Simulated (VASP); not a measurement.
# LaSiRh (P1) in VASP: single point with PBE

Aim: the single point of LaSiRh with PBE.

Program: VASP 6.6.1. These are calculated values, not measurements. Logs are shortened: lines on timing, memory, paths and dates and some standing lists are left out, and cuts for length are marked.

**1. The cell of the first run**

The typed cell holds 6 atoms: a = 4.110 Å, b = 4.114 Å, c = 6.728 Å, α = 90.20°, β = 90.00°, γ = 89.69°.

**2. Single point, PBE**

INCAR reads:

```
ALGO = Normal ; EDIFF = 1E-6
ENCUT = 500 ; GGA = PE
GGA_COMPAT = F ; ISIF = 2
ISMEAR = -1 ; LASPH = T
LCHARG = F ; LMAXMIX = 6
LREAL = F ; LWAVE = F
NBANDS = 39 ; NELM = 200
PREC = Accurate ; SIGMA = 0.1
```

KPOINTS reads:

```
Automatic mesh
0
Gamma
  5 5 3
  0.5 0 0
```

POSCAR reads:

```
LaSiRh
1.0
    4.1101600000      0.0110090000      0.0000920000
    0.0110090000      4.1140450000     -0.0073390000
    0.0001520000     -0.0120560000      6.7282270000
Rh La Si
2 2 2
Direct
    0.7802980000      0.1888820000      0.9925240000
    0.3024880000      0.8099300000      0.0086500000
    0.3112550000      0.2834030000      0.6666860000
    0.7591950000      0.7867640000      0.3287720000
    0.2983810000      0.2182050000      0.1731920000
    0.7423140000      0.7902270000      0.8441890000
```

Potentials or basis: VASP PAW PBE potentials, release 64 (Rh_pv, La, Si).

Run with:

```bash
> cat potpaw_PBE.64/Rh_pv/POTCAR potpaw_PBE.64/La/POTCAR potpaw_PBE.64/Si/POTCAR > POTCAR
> mpirun -np 1 vasp_std > vasp.out
```

OUTCAR:

```text
EDIFF = 1E-6
   ENCUT = 500
   GGA = PE
   ISIF = 2
   ISMEAR = -1
   LASPH = T
   LREAL = F
   NELM = 200
   PREC = Accurate

 ion  position               nearest neighbor table
   1  0.780  0.189  0.993-   6 1.92   5 2.33   5 2.46   2 2.52   2 2.65   6 2.67   4 2.81   3 2.94
                             3 3.12   2 3.22   4 3.34   2 3.35
   2  0.302  0.810  0.009-   5 2.01   6 2.12   1 2.52   6 2.56   1 2.65   5 2.68   4 2.86   3 3.02
                             4 3.10   3 3.15   1 3.22   1 3.35
   3  0.311  0.283  0.667-   6 2.94   1 2.94   6 2.99   2 3.02   1 3.12   2 3.15   6 3.33   5 3.33
                             6 3.34   4 3.56   4 3.59
   4  0.759  0.787  0.329-   5 2.79   1 2.81   2 2.86   5 3.04   2 3.10   5 3.19   6 3.26   1 3.34
                             5 3.38   3 3.56   3 3.59
   5  0.298  0.218  0.173-   2 2.01   1 2.33   1 2.46   2 2.68   4 2.79   4 3.04   4 3.19   3 3.33
                             4 3.38
   6  0.742  0.790  0.844-   1 1.92   2 2.12   2 2.56   1 2.67   3 2.94   3 2.99   4 3.26   3 3.33
                             3 3.34

  LATTYP: Found a triclinic cell.
 ALAT       =     5.7998274593
 B/A-ratio  =     0.7086718999
 C/A-ratio  =     1.1600755109
 COS(alpha) =     0.0000401753
 COS(beta)  =     0.0025648389
 COS(gamma) =     0.7048738278

  Lattice vectors:

 A1 = (   4.0991510000,  -4.1030360000,   0.0074310000)
 A2 = (   4.1101600000,   0.0110090000,   0.0000920000)
 A3 = (   0.0001520000,  -0.0120560000,   6.7282270000)

Analysis of symmetry for initial positions (statically):
=====================================================================
 Subroutine PRICEL returns:
 Original cell was already a primitive cell.

 Routine SETGRP: Setting up the symmetry group for a
 triclinic supercell.

 Subroutine GETGRP returns: Found  1 space group operations
 (whereof  1 operations were pure point group operations)
 out of a pool of  2 trial point group operations.

The static configuration has the point symmetry C_1 .

Analysis of symmetry for dynamics (positions and initial velocities):
=====================================================================
 Subroutine PRICEL returns:
 Original cell was already a primitive cell.

 Routine SETGRP: Setting up the symmetry group for a
 triclinic supercell.

 Subroutine GETGRP returns: Found  1 space group operations
 (whereof  1 operations were pure point group operations)
 out of a pool of  2 trial point group operations.

The dynamic configuration has the point symmetry C_1 .

 Subroutine INISYM returns: Found  1 space group operations
 (whereof  1 operations are pure point group operations),
 and found     1 'primitive' translations

----------------------------------------------------------------------------------------

                                     Primitive cell

  volume of cell :     113.7690

  direct lattice vectors                    reciprocal lattice vectors
     4.110160000  0.011009000  0.000092000     0.243301275 -0.000651075 -0.000006663
     0.011009000  4.114045000 -0.007339000    -0.000651075  0.243072296  0.000435565
     0.000152000 -0.012056000  6.728227000    -0.000004037  0.000265147  0.148628041

  length of vectors
     4.110174745  4.114066276  6.728237803     0.243302146  0.243073558  0.148628277

  position of ions in fractional coordinates (direct lattice)
     0.780298000  0.188882000  0.992524000
     0.302488000  0.809930000  0.008650000
     0.311255000  0.283403000  0.666686000
     0.759195000  0.786764000  0.328772000
     0.298381000  0.218205000  0.173192000
     0.742314000  0.790227000  0.844189000

  ion indices of the primitive-cell ions
   primitive index   ion index
                 1           1
                 2           2
                 3           3
                 4           4
                 5           5
                 6           6

----------------------------------------------------------------------------------------

 KPOINTS: Automatic mesh

Automatic generation of k-mesh.
 Grid dimensions read from file:
 generate k-points for:    5    5    3

 Generating k-lattice:

  Cartesian coordinates                     Fractional coordinates (reciprocal lattice)
     0.048660255 -0.000130215 -0.000001333     0.200000000 -0.000000000 -0.000000000
    -0.000130215  0.048614459  0.000087113     0.000000000  0.200000000 -0.000000000
    -0.000001346  0.000088382  0.049542680     0.000000000  0.000000000  0.333333333

  Length of vectors
     0.048660429  0.048614712  0.049542759

  Shift w.r.t. Gamma in fractional coordinates (k-lattice)
     0.500000000  0.000000000  0.000000000

 Subroutine IBZKPT returns following result:
 ===========================================

 Found     38 irreducible k-points:

 Following reciprocal coordinates:
            Coordinates               Weight
  0.100000  0.000000  0.000000      2.000000
  0.300000  0.000000  0.000000      2.000000
  0.500000  0.000000 -0.000000      1.000000
  0.100000  0.200000  0.000000      2.000000
  0.300000  0.200000 -0.000000      2.000000
  0.500000  0.200000 -0.000000      2.000000
[... 16 lines left out ...]
 -0.100000  0.200000  0.333333      2.000000
  0.100000  0.400000  0.333333      2.000000
 [... further k-points ...]
   k-points           NKPTS =     38   k-points in BZ     NKDIM =     38   number of bands    NBANDS=     39
   number of dos      NEDOS =    301   number of ions     NIONS =      6
   total plane-waves  NPLWV =  45000
   dimension x,y,z NGX =    30 NGY =   30 NGZ =   50
   dimension x,y,z NGXF=    60 NGYF=   60 NGZF=  100
   ions per type =               2   2   2
   NGX,Y,Z   is equivalent  to a cutoff of  12.13, 12.12, 12.35 a.u.
   NGXF,Y,Z  is equivalent  to a cutoff of  24.27, 24.25, 24.71 a.u.
 SYSTEM =  unknown system
   PREC   = accura    normal or accurate (medium, high low for compatibility)
   ISTART =      0    job   : 0-new  1-cont  2-samecut
   ICHARG =      2    charge: 1-file 2-atom 10-const
   ISPIN  =      1    spin polarized calculation?
   LNONCOLLINEAR =      F non collinear calculations
   LSORBIT =      F    spin-orbit coupling
   LASPH  =      T    aspherical Exc in radial PAW
   ENCUT  =  500.0 eV  36.75 Ry    6.06 a.u.   7.49  7.50 12.27*2*pi/ulx,y,z
   NELM   =    200;   NELMIN=  2; NELMDL= -5     # of ELM steps
   EDIFF  = 0.1E-05   stopping-criterion for ELM
   LREAL  =      F    real-space projection
   EDIFFG = 0.1E-04   stopping-criterion for IOM
   NSW    =      0    number of steps for IOM
   IBRION =     -1    ionic relax: 0-MD 1-quasi-New 2-CG
   NFREE  =      0    steps in history (QN), initial steepest desc. (CG)
   ISIF   =      2    stress and relaxation
   ISYM   =      2    0-nonsym 1-usesym 2-fastsym
   POTIM  = 0.5000    time-step for ionic-motion
   TEBEG  =    0.0;   TEEND  =   0.0 temperature during run
   PSTRESS=    0.0 pullay stress
   NELECT =      60.0000    total number of electrons
   NUPDOWN=      -1.0000    fix difference up-down
   EMIN   =  10.00;   EMAX   =-10.00  energy-range for DOS
   EFERMI =   0.00;   METHOD = LEGACY
   ISMEAR =    -1;   SIGMA  =   0.10  broadening in eV -4-tet -1-fermi 0-gaus
   EFERMI_NEDOS =   21; number of points for ismear=-14 and -15
   IALGO  =     38    algorithm
   IMIX   =      4    mixing-type and parameters
     AMIX     =   0.40;   BMIX     =  1.00
     AMIX_MAG =   1.60;   BMIX_MAG =  1.00
  volume/ion in A,a.u.               =      18.96       127.96
  Fermi-wavevector in a.u.,A,eV,Ry     =   1.322667  2.499479 23.802696  1.749449
  Thomas-Fermi vector in A             =   2.452332
   LORBIT       =      0    0 simple, 1 ext, 2 COOP (PROOUT), +10 PAW based schemes
   GGA     = PE    functional components
   LHFCALC =     F    Hartree Fock is set to
   AEXX    =    0.0000 exact exchange contribution
   IVDW    =     0    specifies the selected vdW correction
   LEPSILON=     F    determine dielectric tensor
   LRPA    =     F    only Hartree local field effects (RPA)
 non-spin polarized calculation
  energy-cutoff  :      500.00
  volume of cell :      113.77
 maximum number of plane-waves:      2917
 NGX is ok and might be reduce to    30
   NGX = 15   NGY = 15   NGZ = 25

 number of electron      59.9999999 magnetization

 Free energy of the ion-electron system (eV)
  ---------------------------------------------------
  ext. energy  EPLUGINS =         0.00000000
  ---------------------------------------------------
  free energy    TOTEN  =       -35.98020233 eV

  energy without entropy =      -35.85491467  energy(sigma->0) =      -35.91755850

 E-fermi :  10.7860     XC(G=0): -11.4128

 val. band max:       10.7617863734   @ k =   0.3000   0.4000   0.3333
 cond. band min:      10.7938939763   @ k =   0.3000   0.0000   0.3333
 fundamental gap:      0.0321076029
 Fermi energy:        10.7860488252

 k-point     1 :       0.1000    0.0000    0.0000
  band No.  band energies     occupation
      1     -36.5852      2.00000
      2     -36.4633      2.00000
      3     -36.3717      2.00000
      4     -36.0258      2.00000
      5     -35.9910      2.00000
      6     -35.9337      2.00000
[... 31 lines left out ...]
     38      13.0345      0.00000
     39      13.1438      0.00000

 k-point     2 :       0.3000    0.0000    0.0000
  band No.  band energies     occupation
      1     -36.5993      2.00000
      2     -36.4742      2.00000
      3     -36.3225      2.00000
      4     -36.0761      2.00000
      5     -35.9853      2.00000
      6     -35.9164      2.00000
[... 31 lines left out ...]
     38      13.2109      0.00000
     39      13.3462      0.00000

 k-point     3 :       0.5000    0.0000   -0.0000
  band No.  band energies     occupation
      1     -36.6069      2.00000
      2     -36.4783      2.00000
      3     -36.2895      2.00000
      4     -36.1093      2.00000
      5     -35.9823      2.00000
      6     -35.9095      2.00000
[... 31 lines left out ...]
     38      13.2476      0.00000
     39      13.2831      0.00000

 k-point     4 :       0.1000    0.2000    0.0000
  band No.  band energies     occupation
      1     -36.5812      2.00000
      2     -36.4654      2.00000
      3     -36.3691      2.00000
      4     -36.0316      2.00000
      5     -35.9945      2.00000
      6     -35.9315      2.00000
[... 31 lines left out ...]
     38      13.0547      0.00000
     39      13.2864      0.00000
[... 754 lines left out ...]
     38      13.2021      0.00000
     39      13.2465      0.00000

 k-point    23 :      -0.1000    0.2000    0.3333
  band No.  band energies     occupation
      1     -36.5862      2.00000
      2     -36.4578      2.00000
      3     -36.3731      2.00000
      4     -36.0250      2.00000
      5     -35.9906      2.00000
      6     -35.9404      2.00000
[... 31 lines left out ...]
     38      13.1692      0.00000
     39      13.2545      0.00000

 k-point    24 :       0.1000    0.4000    0.3333
  band No.  band energies     occupation
      1     -36.5796      2.00000
      2     -36.4620      2.00000
      3     -36.3683      2.00000
      4     -36.0347      2.00000
      5     -35.9962      2.00000
      6     -35.9365      2.00000
[... 31 lines left out ...]
     38      13.1960      0.00000
     39      13.3304      0.00000

 [... further k-points ...]
[... 5 lines left out ...]
  --------------------------------------------------------------------------------------
  -------------------------------------------------------------------------------------
  Total       20.3845148     29.9554958     22.5884725      1.2375009     11.4488000     -0.9542283
  in kB      287.0695053    421.8549939    318.1072350     17.4273844    161.2302954    -13.4381343
  external PRESSURE =     342.3439114 kB  Pullay stress =       0.0000000 kB

 VOLUME and BASIS-vectors are now :
 -----------------------------------------------------------------------------
  energy-cutoff  :      500.00
  volume of cell :      113.77
      direct lattice vectors                 reciprocal lattice vectors
     4.110160000  0.011009000  0.000092000     0.243301275 -0.000651075 -0.000006663
     0.011009000  4.114045000 -0.007339000    -0.000651075  0.243072296  0.000435565
     0.000152000 -0.012056000  6.728227000    -0.000004037  0.000265147  0.148628041

 POSITION                                       TOTAL-FORCE (eV/Angst)
 -----------------------------------------------------------------------------------
      3.20938      0.77369      6.67661         2.462873     11.291167      3.754559
      1.25219      3.33531      0.05228        -4.263330     -8.137770     -1.742408
      1.28253      1.16132      4.48356        -1.148171      0.259996     -0.889467
      3.12912      3.24118      2.20635         1.150350     -1.799834      2.048504
      1.22882      0.89890      1.16370        -1.264385      6.445442      3.840208
      3.05986      3.24902      5.67416         3.062663     -8.059000     -7.011395
 -----------------------------------------------------------------------------------
    total drift:                               -0.000053      0.001213      0.000222

  FREE ENERGIE OF THE ION-ELECTRON SYSTEM (eV)
  ---------------------------------------------------
  free  energy   TOTEN  =       -35.9802023339 eV

  energy  without entropy=      -35.8549146702  energy(sigma->0) =      -35.91755850
```

Run time: 4.4 min. Hardware: 1 thread of Intel Xeon 8481C, shared host; peak memory 0.31 GiB.

Results:

- Free energy: -35.9802 eV
- Pressure: 34.2 GPa
- Largest force: 12.151 eV/Å
- Band gap on the k mesh: zero (bands 30 and 31 overlap by 0.14 eV)

Forces on the atoms (eV/Å):
```
Rh   2.463 11.291  3.755
Rh  -4.263 -8.138 -1.742
La  -1.148  0.260 -0.889
La   1.150 -1.800  2.049
Si  -1.264  6.445  3.840
Si   3.063 -8.059 -7.011
```

Levels at points of the mesh, in eV from the Fermi level:
```csv
k point,band 27,band 28,band 29,band 30,band 31,band 32,band 33,band 34
"(0.50, 0.00, 0.00)",-2.18,-1.69,-0.88,-0.57,0.45,0.56,1.43,1.81
```

Caveat: the stress differs along the axes, from 29 to 42 GPa; spin-orbit coupling is left out, which moves the levels of the heavy elements; forces of over 1 eV/Å act on the atoms, so gaps and moduli don't describe the material at rest.

The gap in the log of VASP goes by the Fermi energy; the results here count the filled bands.